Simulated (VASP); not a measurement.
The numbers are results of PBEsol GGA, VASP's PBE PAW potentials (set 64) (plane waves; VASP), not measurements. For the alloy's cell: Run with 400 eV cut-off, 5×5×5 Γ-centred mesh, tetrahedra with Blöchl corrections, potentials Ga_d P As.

```
end member          E (eV/atom)  V (Å³/atom)  gap (eV)
------------------  -----------  -----------  --------
GaAs (zinc blende)      -4.5444        22.63      0.44
GaP (zinc blende)       -4.9607        20.04      1.45
```

An ordered cell with a fraction 0.25 of the second end member relaxes to

```yaml
crystal:
  lattice:
    - [5.59758, 0.00000, 0.00000]
    - [0.00000, 5.59758, 0.00000]
    - [0.00000, 0.00000, 5.59758]
  atoms:
    - { symbol: Ga, position: [0.00453, 0.00453, 0.00453] }
    - { symbol: Ga, position: [0.49547, 0.49547, 0.00453] }
    - { symbol: Ga, position: [0.49547, 0.00453, 0.49547] }
    - { symbol: Ga, position: [0.00453, 0.49547, 0.49547] }
    - { symbol: P, position: [0.25000, 0.25000, 0.25000] }
    - { symbol: As, position: [0.75000, 0.75000, 0.25000] }
    - { symbol: As, position: [0.75000, 0.25000, 0.75000] }
    - { symbol: As, position: [0.25000, 0.75000, 0.75000] }
```

### Question
Estimate the mixing energy, the deviation from a linear volume and the gap.

### Answer
Its energy is -4.6428 eV/atom, so the mixing energy is 6 meV/atom. The volume of 21.92 Å³/atom lies -0.3 % from the linear mean. The gap is 0.77 eV, direct at Γ, against a linear mean of 0.69 eV. That mean mixes the direct gap of GaAs with the indirect one of GaP (whose direct gap is 1.83 eV), so the excess over it is no negative bowing of the direct gap, which lies below the linear mean of the direct gaps.
